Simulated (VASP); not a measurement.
VASP runs on Ni3Fe (L1_2) share one base input (PBE GGA, plane waves, VASP's PBE PAW potentials (set 64)) and change the settings named in each case.

File POSCAR:
```
Ni3Fe
3.6151720
  0.9823847939   0.0000000000   0.0000000000
  0.0000000000   0.9715219635   0.0000000000
  0.0000000000   0.0000000000   1.0000000000
Fe Ni
1 3
Cart
  0.0000000000   0.0000000000   0.0000000000
  0.0000000000   0.4857609818   0.5000000000
  0.4911923969   0.0000000000   0.5000000000
  0.5073162786   0.4857609818   0.0000000000
```

### INCAR
```
! general
SYSTEM   =  Ni3Fe
PREC     =  Accurate
ENCUT    =  400
LREAL    =  F   ! projection in real space or not
LASPH    =  T   ! aspherical one-centre terms

! electronic loop
EDIFF    =  1E-6   ! SCF stop (eV)
NELM     =  100   ! most electronic steps
ALGO     =  Normal   ! blocked Davidson
LMAXMIX  =  4

! smearing
ISMEAR   =  1   ! Methfessel-Paxton
SIGMA    =  0.1   ! width (eV)

! functional
GGA      =  PE   ! PBE

! spin
ISPIN    =  2   ! spin-polarised
MAGMOM   =  3.0 3*0.7

! ions
ISIF     =  2

! output
LWAVE    =  F
LCHARG   =  F
LORBIT   =  10
```

### KPOINTS
```
Automatic mesh
0
Gamma
8 8 8
0 0 0
```

POTCAR, in this order: Fe Ni (PBE.64 set). Program: vasp_std.

```tsv
change	E(σ→0) (eV/atom)	pressure (GPa)	largest force (eV/Å)	moment (μB)	−TS (eV)
base run	-6.2433	-2.53	0.434	4.85	-0.0011
ISPIN = 1, the spin start removed	-5.9657	-10.68	0.401	-	0.0029
MAGMOM = 0 0 0 0	-5.9657	-10.76	0.401	0.00	0.0029
MAGMOM = 0.6 0.13999999999999999 0.13999999999999999 0.13999999999999999	-6.2433	-2.65	0.434	4.85	-0.0011
MAGMOM = 5.0 2.7 2.7 2.7	-6.2433	-2.69	0.434	4.85	-0.0011
MAGMOM = 3.0 -0.7 0.7 -0.7	-6.2433	-2.73	0.434	4.86	-0.0011
NUPDOWN = 0	-5.9844	-7.54	0.443	0.00	0.0016
NUPDOWN = 1	-6.0166	-7.03	0.450	1.00	-0.0016
NUPDOWN = 2	-6.0720	-5.21	0.464	2.00	-0.0060
NUPDOWN = 3	-6.1453	-3.85	0.456	3.00	-0.0025
NUPDOWN = 5	-6.2426	-2.37	0.436	5.00	-0.0017
```
  The base run's pressure lies -0.53 GPa from that at 700 eV (Pulay error).

Left out are runs that ran out of time, are held back, or changed the cell or the kind of run, fixed moments of cells without a moment, rows past the twelfth, gaps on odd meshes, pressures of charged cells and columns that move by less than the noise.

The compound is Ni3Fe in the L1_2 structure. The cell was not relaxed at this level, it is distorted from the ideal structure.
